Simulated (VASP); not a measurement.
Computed with PBE GGA, VASP's PBE PAW potentials (set 64) (plane waves; VASP).

The input files of a VASP run:

File KPOINTS:
```
Automatic mesh
0
Gamma
14 14 8
0 0 0
```

INCAR:
```
# general
SYSTEM =Ti
PREC   =Accurate
ENCUT  =480
LREAL  =.FALSE.   # projection in real space or not
LASPH  =.TRUE.   # aspherical one-centre terms

# electronic loop
EDIFF  =1E-7
NELM   =100   # most electronic steps
ALGO   =Normal
LMAXMIX=4   # l cut-off of mixed one-centre charges

# smearing
ISMEAR =1   # Methfessel-Paxton
SIGMA  =0.1   # width (eV)

# functional
GGA    =PE   # PBE

# ions
IBRION =2
NSW    =30
ISIF   =2   # forces and stress, cell fixed
EDIFFG =-0.01   # ionic stop

# output
LWAVE  =.FALSE.
LCHARG =.FALSE.
```

### POSCAR
```
Ti
1
    1.4642234512    -2.5361094687    -0.0126805473
    1.4642234512     2.5361094687     0.0126805473
    0.0000000000     0.0232112918     4.6422583589
Ti
2
Direct
  0.3333330000   0.6666670000   0.2500000000
  0.6666670000   0.3333330000   0.7500000000
```

POTCAR, in this order: Ti_sv (PBE.64 set). Program: vasp_std.

Q: Predict the energy per atom (σ→0), band gap (on the k-mesh).

A: 
```
Quantity                                                    Result
------------------------  ----------------------------------------
energy per atom (σ→0)                               -7.836 eV/atom
band gap (on the k-mesh)  none (metal, semimetal or under 0.01 eV)
```

File OSZICAR:
```
...
DAV:   9    -0.156707340014E+02    0.89406E-02   -0.51908E-02 16496   0.264E+00    0.637E-02
DAV:  10    -0.156710097174E+02   -0.27572E-03   -0.24875E-03 21920   0.406E-01    0.829E-02
DAV:  11    -0.156710407921E+02   -0.31075E-04   -0.16330E-04 17128   0.119E-01    0.281E-02
DAV:  12    -0.156710314315E+02    0.93607E-05   -0.34513E-05 17936   0.507E-02    0.397E-03
DAV:  13    -0.156710322512E+02   -0.81977E-06   -0.68981E-07 16912   0.819E-03    0.661E-04
DAV:  14    -0.156710327952E+02   -0.54402E-06   -0.15427E-07 11384   0.317E-03    0.539E-04
DAV:  15    -0.156710328245E+02   -0.29278E-07   -0.29836E-08  8640   0.166E-03
   1 F= -.15671033E+02 E0= -.15671794E+02  d E =-.156710E+02
```

The compound is Ti in the hcp structure. This cell was strained or had an atom moved on purpose.
